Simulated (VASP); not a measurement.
Computed with PBEsol GGA, VASP's PBE PAW potentials (set 64) (plane waves; VASP 6.6.1).

VASP input:

### POSCAR
```
MgBr2
1
    3.7614190000     0.0000000000     0.0000000000
   -1.8807090000     3.2574840000     0.0000000000
    0.0000000000     0.0000000000     6.2425120000
Mg Br
1 2
Direct
  0.0000000000   0.0000000000   0.0000000000
  0.3333330000   0.6666670000   0.2334800000
  0.6666670000   0.3333330000   0.7665200000
```

**INCAR**
```
LASPH = .True.   # aspherical one-centre terms
ISIF = 2   # forces and stress, cell fixed
EDIFF = 1E-6   # SCF stop (eV)
SIGMA = 0.01
LREAL = .False.   # projection in real space or not
ISMEAR = 0   # Gaussian
GGA = PS
SYSTEM = MgBr2
LMAXMIX = 4
ALGO = Normal   # blocked Davidson
LCHARG = .False.
ENCUT = 300
NELM = 100   # most electronic steps
LWAVE = .False.
PREC = Accurate
```

### KPOINTS
```
Automatic mesh
0
Gamma
10 10 6
0 0 0
```

POTCAR, in this order: Mg Br (PBE.64 set). Program: vasp_std.

Question: What does the run give for the energy per atom (σ→0), pressure, largest force?

Answer: 
```
Item                                    Value
---------------------  ----------------------
energy per atom (σ→0)  -318.8 kJ/mol of atoms
pressure                             2.59 GPa
largest force                      0.394 eV/Å
```

File OSZICAR:
```
...
DAV:   7    -0.991167350487E+01    0.28459E-01   -0.13283E-01  2068   0.213E+00    0.772E-01
DAV:   8    -0.991081684461E+01    0.85666E-03   -0.62525E-03  1960   0.535E-01    0.560E-02
DAV:   9    -0.991081980697E+01   -0.29624E-05   -0.20290E-04  2208   0.111E-01    0.429E-02
DAV:  10    -0.991083327721E+01   -0.13470E-04   -0.34919E-05  2104   0.431E-02    0.175E-02
DAV:  11    -0.991083655312E+01   -0.32759E-05   -0.39581E-06  2076   0.141E-02    0.437E-03
DAV:  12    -0.991083778548E+01   -0.12324E-05   -0.99541E-07  1644   0.772E-03    0.218E-03
DAV:  13    -0.991083794202E+01   -0.15654E-06   -0.19262E-07  1448   0.309E-03
   1 F= -.99108379E+01 E0= -.99108379E+01  d E =-.122266E-30
```

The structure comes from a computed database's MgBr2 entry (P-3m1); how it stands against other phases isn't given here. The cell was scaled from the database's and not relaxed at this level, so the pressure and forces are those of a strained structure. The pressure also holds the Pulay stress of the 300 eV cutoff. The run is one of a series of settings (GGA = PS, POTCAR Mg Br (PBE.64 set) against the base run), some of them coarse on purpose.
